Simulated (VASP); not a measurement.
Here is a VASP 6.6.1 calculation.

Contents of INCAR:

```
PREC     = Accurate       # precision mode
ENCUT    = 520            # plane-wave cutoff, eV
EDIFF    = 1E-6           # SCF threshold, eV
ISMEAR   = 0              # smearing method
SIGMA    = 0.03           # smearing width, eV
LREAL    = False          # projectors in reciprocal space
LASPH    = True           # aspherical terms in the spheres
NELM     = 120            # most SCF steps
ALGO     = Normal         # electronic algorithm
ISIF     = 3              # what is computed and relaxed
LWAVE    = False          # write WAVECAR
LCHARG   = False          # write CHGCAR
GGA      = PE             # functional
IBRION   = 2              # ionic algorithm
NSW      = 90             # ionic steps
EDIFFG   = -0.01          # ionic threshold
KPAR     = 4
```

File KPOINTS:

```
regular mesh
0
Gamma
  6 6 6
```

POSCAR

```
NbSiN3
1.0
    2.7294047000     -4.9960000000      0.0000000000
    2.7294047000      4.9960000000      0.0000000000
   -0.5779355500      0.0000000000      5.1595060300
Nb Si N
2 2 6
Direct
    0.3578242500      0.0105464300      0.3127117000
    0.0105464300      0.3578242500      0.3127117000
    0.9796236000      0.6653722000      0.7768083200
    0.6653722000      0.9796236000      0.7768083200
    0.8409879600      0.8409879600      0.6914942600
    0.8092424800      0.3064402400      0.6346317200
    0.3064402400      0.8092424800      0.6346317200
    0.2992257000      0.2992257000      0.2738734500
    0.6691917400      0.0611052700      0.1128850400
    0.0611052700      0.6691917400      0.1128850400
```

Potentials or basis: VASP PAW PBE potentials, release 64 (Nb_sv, Si, N).

Command:

```sh
$ cat potpaw_PBE.64/Nb_sv/POTCAR potpaw_PBE.64/Si/POTCAR potpaw_PBE.64/N/POTCAR > POTCAR
$ mpirun -np 4 vasp_std > vasp.out
```

Q: Predict the space group after relaxing (to 0.05 Å).

A: Cm (No. 8).

Q: Estimate the band gap on the k mesh.

A: 1.39 eV, indirect (least direct gap 1.52 eV).

Q: What does it give for the relaxed cell?

A: a = 5.700 Å, b = 5.700 Å, c = 5.218 Å, α = 94.53°, β = 94.53°, γ = 124.14°.

Forces on the atoms (eV/Å):
```
Nb   0.003  0.003 -0.004
Nb   0.003 -0.003 -0.004
Si   0.002  0.003 -0.002
Si   0.002 -0.003 -0.002
N   -0.007  0.000  0.002
N   -0.003 -0.001  0.000
N   -0.003  0.001  0.000
N    0.005  0.000  0.007
N   -0.001 -0.006  0.002
N   -0.001  0.006  0.002
```

A k mesh can miss the band edges. Expect the measured gap to be larger: semilocal functionals such as PBE lack the derivative discontinuity.

The PBE cell relaxation behind this (10 atoms in its input) took 28 min (wall time) on 4 MPI ranks of Intel Xeon 6975P-C (Granite Rapids). The host was shared, so the time is rough.
